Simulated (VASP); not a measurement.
These are HSE06 screened hybrid, VASP's PBE PAW potentials (set 64) (plane waves; VASP 6.6.1) values and carry that method's errors.

A VASP calculation is set up with these files.

File KPOINTS:
```
Automatic
0
Gamma
1 1 1
0 0 0
```

**POSCAR**
```
Ga31SnAs32
1
   11.5222104212     0.0000000000     0.0000000000
    0.0000000000    11.5222104212     0.0000000000
    0.0000000000     0.0000000000    11.5222104212
Ga As Sn
31 32 1
Direct
  0.5000074340   0.0001067843   0.0001834317
  0.7503412714   0.2495093615   0.0004695792
  0.7503554108   0.0002539717   0.2497422134
  0.9999811385   0.9999895390   0.9999924338
  0.2498030256   0.2497052898   0.9999451540
  0.4999320066   0.4999084087   0.0001467053
  0.7503441420   0.7503693649   0.9997334787
  0.2497715291   0.9999824609   0.2497950980
  0.4982341582   0.2476074791   0.2476143007
  0.7529601681   0.5025753061   0.2471360943
  0.4999527235   0.0000617407   0.4999635547
  0.7528857408   0.2472058647   0.5023157609
  0.7503380109   0.9997906796   0.7503428372
  0.9999322314   0.5000024235   0.0002403235
  0.2495689253   0.7504332412   0.0004649002
  0.9998392575   0.2497340926   0.2497451062
  0.2473088532   0.4979698790   0.2473299992
  0.5024535280   0.7530004777   0.2471279471
  0.9998825606   0.9999770107   0.5000470034
  0.2472616890   0.2473115801   0.4981057912
  0.7526208632   0.7526006819   0.4981575911
  0.2496492648   0.0002680099   0.7503712236
  0.5022591189   0.2470964552   0.7530495425
  0.7531455256   0.4974398346   0.7532285663
  0.0002763502   0.7504128729   0.2497356117
  0.0000314942   0.4999470401   0.4999439553
  0.2471823268   0.7529619868   0.5022462667
  0.0003421666   0.2495798331   0.7503815090
  0.2465554228   0.5027508995   0.7534106981
  0.4976718400   0.7530072933   0.7531120785
  0.9996564340   0.7504831044   0.7503250296
  0.6251672140   0.1246054117   0.1247986013
  0.8754127885   0.3747785981   0.1246931781
  0.8754564158   0.1245999690   0.3747983445
  0.1249529304   0.1249578487   0.1249724410
  0.3749839325   0.3749259865   0.1246220442
  0.6251009457   0.6251428745   0.1243532684
  0.8750502043   0.8750575081   0.1249645100
  0.3750080308   0.1246434075   0.3749853736
  0.6319155803   0.3688789841   0.3688171369
  0.8756666656   0.6252543088   0.3750385963
  0.6250508756   0.1244209633   0.6251005567
  0.8757639551   0.3748477795   0.6251600341
  0.8750598323   0.1249408414   0.8750759263
  0.1245265012   0.6252230360   0.1246668455
  0.3747573450   0.8755537407   0.1246600829
  0.1245229033   0.3749385010   0.3749484479
  0.3684627744   0.6319560999   0.3684595255
  0.6251827928   0.8755875542   0.3750425359
  0.1245423019   0.1244779116   0.6252367171
  0.3676188276   0.3683655312   0.6327457778
  0.6316888820   0.6315204868   0.6324505380
  0.8753323812   0.8754374856   0.6252281879
  0.3747409344   0.1244942875   0.8755617301
  0.6251452737   0.3747863585   0.8758339815
  0.8755867542   0.6252825652   0.8755795869
  0.1245640417   0.8755874125   0.3748006202
  0.1242334890   0.6252871409   0.6250070556
  0.3749112987   0.8756646975   0.6251386408
  0.1244252357   0.3747445368   0.8757053110
  0.3748308711   0.6252524133   0.8758766901
  0.6252448725   0.8756081727   0.8755820752
  0.1249410433   0.8750658758   0.8750758817
  0.4994544940   0.4999757438   0.5009059719
```

INCAR:
```
SYSTEM=Ga31SnAs32
PREC=Normal; ENCUT=400; LREAL=Auto
LASPH=.True.; ISYM=0; NELECT=258.0
EDIFF=1E-5; NELM=50; NELMIN=4
ALGO=Normal; LMAXMIX=4
ISMEAR=0; SIGMA=0.05
GGA=PE; LHFCALC=.True.; AEXX=0.25
HFSCREEN=0.2; PRECFOCK=Fast
ISIF=0
LWAVE=.False.; LCHARG=.False.
```

POTCAR, in this order: Ga As Sn (PBE.64 set). Program: vasp_gam. Read from the step before: WAVECAR.

The run wrote:

**OUTCAR**
```
 ion  position               nearest neighbor table
   1  0.500  0.000  0.000-  32 2.49  54 2.49  46 2.49  62 2.49
   2  0.750  0.250  0.000-  32 2.49  33 2.49  44 2.49  55 2.50
   3  0.750  0.000  0.250-  32 2.49  34 2.49  38 2.49  49 2.50
   4  1.000  1.000  1.000-  44 2.49  63 2.49  38 2.49  35 2.49
   5  0.250  0.250  1.000-  54 2.49  35 2.49  60 2.49  36 2.50
   6  0.500  0.500  0.000-  36 2.49  37 2.49  55 2.49  61 2.49
   7  0.750  0.750  1.000-  56 2.49  62 2.49  38 2.49  37 2.50
   8  0.250  1.000  0.250-  46 2.49  57 2.49  35 2.49  39 2.50
   9  0.498  0.248  0.248-  32 2.48  36 2.49  39 2.49  40 2.51
  10  0.753  0.503  0.247-  33 2.48  37 2.48  41 2.48  40 2.51
  11  0.500  0.000  0.500-  39 2.49  42 2.49  59 2.49  49 2.49
  12  0.753  0.247  0.502-  34 2.48  43 2.48  42 2.48  40 2.50
  13  0.750  1.000  0.750-  53 2.49  62 2.49  44 2.49  42 2.50
  14  1.000  0.500  0.000-  33 2.49  45 2.49  60 2.49  56 2.49
  15  0.250  0.750  0.000-  45 2.49  46 2.49  63 2.49  61 2.49
  16  1.000  0.250  0.250-  33 2.49  34 2.49  35 2.49  47 2.50
  17  0.247  0.498  0.247-  45 2.48  36 2.48  47 2.48  48 2.51
  18  0.502  0.753  0.247-  46 2.48  49 2.48  37 2.48  48 2.51
  19  1.000  1.000  0.500-  53 2.49  34 2.49  57 2.49  50 2.49
  20  0.247  0.247  0.498-  50 2.48  47 2.49  39 2.49  51 2.51
  21  0.753  0.753  0.498-  53 2.48  41 2.49  49 2.49  52 2.51
  22  0.250  0.000  0.750-  50 2.49  54 2.49  63 2.49  59 2.50
  23  0.502  0.247  0.753-  54 2.48  55 2.48  42 2.48  51 2.51
  24  0.753  0.497  0.753-  56 2.48  55 2.48  43 2.48  52 2.51
  25  0.000  0.750  0.250-  45 2.49  57 2.49  38 2.49  41 2.50
  26  0.000  0.500  0.500-  47 2.49  41 2.49  43 2.49  58 2.49
  27  0.247  0.753  0.502-  57 2.48  59 2.48  58 2.48  48 2.50
  28  0.000  0.250  0.750-  50 2.49  60 2.49  44 2.49  43 2.50
  29  0.247  0.503  0.753-  60 2.48  61 2.48  58 2.48  51 2.51
  30  0.498  0.753  0.753-  62 2.48  61 2.48  59 2.48  52 2.51
  31  1.000  0.750  0.750-  53 2.49  56 2.49  63 2.49  58 2.50
  32  0.625  0.125  0.125-   9 2.48   1 2.49   2 2.49   3 2.49
  33  0.875  0.375  0.125-  10 2.48  14 2.49  16 2.49   2 2.49
  34  0.875  0.125  0.375-  12 2.48  19 2.49   3 2.49  16 2.49
  35  0.125  0.125  0.125-   8 2.49   5 2.49  16 2.49   4 2.49
  36  0.375  0.375  0.125-  17 2.48   9 2.49   6 2.49   5 2.50
  37  0.625  0.625  0.124-  10 2.48  18 2.48   6 2.49   7 2.50
  38  0.875  0.875  0.125-   7 2.49  25 2.49   3 2.49   4 2.49
  39  0.375  0.125  0.375-  20 2.49   9 2.49  11 2.49   8 2.50
  40  0.632  0.369  0.369-  12 2.50   9 2.51  10 2.51  64 2.63
  41  0.876  0.625  0.375-  10 2.48  21 2.49  26 2.49  25 2.50
  42  0.625  0.124  0.625-  12 2.48  23 2.48  11 2.49  13 2.50
  43  0.876  0.375  0.625-  24 2.48  12 2.48  26 2.49  28 2.50
  44  0.875  0.125  0.875-  13 2.49  28 2.49   2 2.49   4 2.49
  45  0.125  0.625  0.125-  17 2.48  14 2.49  15 2.49  25 2.49
  46  0.375  0.876  0.125-  18 2.48   1 2.49  15 2.49   8 2.49
  47  0.125  0.375  0.375-  17 2.48  20 2.49  26 2.49  16 2.50
  48  0.368  0.632  0.368-  27 2.50  17 2.51  18 2.51  64 2.63
  49  0.625  0.876  0.375-  18 2.48  21 2.49  11 2.49   3 2.50
  50  0.125  0.124  0.625-  20 2.48  19 2.49  28 2.49  22 2.49
  51  0.368  0.368  0.633-  20 2.51  29 2.51  23 2.51  64 2.63
  52  0.632  0.632  0.632-  30 2.51  24 2.51  21 2.51  64 2.63
  53  0.875  0.875  0.625-  21 2.48  19 2.49  31 2.49  13 2.49
  54  0.375  0.124  0.876-  23 2.48   1 2.49  22 2.49   5 2.49
  55  0.625  0.375  0.876-  24 2.48  23 2.48   6 2.49   2 2.50
  56  0.876  0.625  0.876-  24 2.48  14 2.49   7 2.49  31 2.49
  57  0.125  0.876  0.375-  27 2.48  19 2.49  25 2.49   8 2.49
  58  0.124  0.625  0.625-  29 2.48  27 2.48  26 2.49  31 2.50
  59  0.375  0.876  0.625-  27 2.48  30 2.48  11 2.49  22 2.50
  60  0.124  0.375  0.876-  29 2.48  14 2.49  28 2.49   5 2.49
  61  0.375  0.625  0.876-  29 2.48  30 2.48   6 2.49  15 2.49
  62  0.625  0.876  0.876-  30 2.48   1 2.49   7 2.49  13 2.49
  63  0.125  0.875  0.875-  22 2.49  31 2.49  15 2.49   4 2.49
  64  0.499  0.500  0.501-  51 2.63  52 2.63  48 2.63  40 2.63
 Subroutine IBZKPT returns following result:
 Found      1 irreducible k-points:

 Following reciprocal coordinates:
            Coordinates               Weight
  0.000000  0.000000  0.000000      1.000000
 Subroutine IBZKPT_HF returns following result:
   k-points           NKPTS =      1   k-points in BZ     NKDIM =      1   number of bands    NBANDS=    162
   number of dos      NEDOS =    301   number of ions     NIONS =     64
   total plane-waves  NPLWV = 175616
...
```

OSZICAR:
```
       N       E                     dE             d eps       ncg     rms          rms(c)
DAV:   1    -0.309569895982E+03   -0.30957E+03   -0.21968E+01   324   0.125E+01    0.136E+01
DAV:   2    -0.309691626796E+03   -0.12173E+00   -0.51732E-01   350   0.110E+00    0.904E+00
DAV:   3    -0.309640150695E+03    0.51476E-01   -0.28990E-02   368   0.300E-01    0.530E+00
DAV:   4    -0.309620811850E+03    0.19339E-01   -0.13646E-02   376   0.192E-01    0.300E+00
DAV:   5    -0.309614754289E+03    0.60576E-02   -0.42074E-03   376   0.103E-01    0.169E+00
DAV:   6    -0.309612673584E+03    0.20807E-02   -0.92712E-04   360   0.545E-02    0.943E-01
DAV:   7    -0.309611950472E+03    0.72311E-03   -0.28031E-04   350   0.328E-02    0.520E-01
DAV:   8    -0.309611720082E+03    0.23039E-03   -0.10447E-04   352   0.204E-02    0.283E-01
DAV:   9    -0.309611654727E+03    0.65355E-04   -0.33771E-05   278   0.120E-02    0.153E-01
DAV:  10    -0.309611640350E+03    0.14376E-04   -0.11805E-05   184   0.755E-03    0.838E-02
DAV:  11    -0.309611640114E+03    0.23616E-06   -0.48974E-06   182   0.467E-03
   1 F= -.30961164E+03 E0= -.30961164E+03  d E =-.542703E-13
```

OUTCAR:
```
------------------------ aborting loop because EDIFF is reached ----------------------------------------
  volume of cell :     1529.70
      direct lattice vectors                 reciprocal lattice vectors
    11.522210421  0.000000000  0.000000000     0.086788903  0.000000000  0.000000000
     0.000000000 11.522210421  0.000000000     0.000000000  0.086788903  0.000000000
     0.000000000  0.000000000 11.522210421     0.000000000  0.000000000  0.086788903
  FREE ENERGIE OF THE ION-ELECTRON SYSTEM (eV)
  ---------------------------------------------------
  free  energy   TOTEN  =      -309.6116401140 eV

  energy  without entropy=     -309.6116401140  energy(sigma->0) =     -309.61164011

  exchange ACFDT corr.  =         0.00000000  see jH, gK, PRB 81, 115126
```
(Selected blocks of OUTCAR.)

File OUTCAR:
```
 val. band max:        2.7610718418   @ k =   0.0000   0.0000   0.0000

 cond. band min:       3.4241141409   @ k =   0.0000   0.0000   0.0000


 Fermi energy:         3.0207673428

 k-point     1 :       0.0000    0.0000    0.0000
  band No.  band energies     occupation
      1     -11.6022      2.00000
      2     -10.7579      2.00000
      3     -10.6981      2.00000
      4     -10.6968      2.00000
      5     -10.6962      2.00000
      6     -10.6655      2.00000
      7     -10.6652      2.00000
      8     -10.1036      2.00000
      9     -10.0693      2.00000
     10     -10.0665      2.00000
     11     -10.0658      2.00000
     12      -9.9867      2.00000
     13      -9.9863      2.00000
     14      -9.9858      2.00000
     15      -9.9774      2.00000
     16      -9.9767      2.00000
     17      -9.9760      2.00000
     18      -9.9758      2.00000
     19      -9.9752      2.00000
     20      -9.8705      2.00000
     21      -9.8702      2.00000
     22      -9.8701      2.00000
     23      -9.8685      2.00000
     24      -9.1941      2.00000
     25      -9.1937      2.00000
     26      -9.1927      2.00000
     27      -9.0966      2.00000
     28      -9.0959      2.00000
     29      -9.0956      2.00000
     30      -9.0872      2.00000
     31      -9.0869      2.00000
     32      -9.0865      2.00000
     33      -5.6905      2.00000
     34      -5.1850      2.00000
     35      -5.1843      2.00000
     36      -5.0811      2.00000
     37      -4.9843      2.00000
     38      -4.9832      2.00000
     39      -4.9827      2.00000
     40      -4.9626      2.00000
     41      -4.9623      2.00000
     42      -4.9466      2.00000
     43      -4.9438      2.00000
     44      -4.9435      2.00000
     45      -4.9429      2.00000
     46      -4.1811      2.00000
     47      -3.9642      2.00000
     48      -3.9634      2.00000
     49      -3.9628      2.00000
     50      -3.9575      2.00000
     51      -3.9561      2.00000
...
```

The cell is charged, with a uniform compensating background. The supercell is sampled at Γ alone, which is coarse: total energies, pressure and levels can be off, energies of defects by several tenths of an eV. Unless said otherwise, spin-orbit coupling is left out, though it shifts the bands of the heavy elements here.

The cell is a supercell with a defect, built from GaAs (zinc blende): Sn_Ga, charge -1. The cell's shape comes from a PBE relaxation. The run is not spin-polarised, so no state with unpaired spins was tried. Sn on a Ga site is a shallow donor, and at this charge two electrons fill a conduction-like level (band 129, 2.76 eV) above the host's valence bands, which end at 1.95 eV (band 128). The log calls this filled level the valence band maximum, so the distance from it to the next level is not the band gap of GaAs.
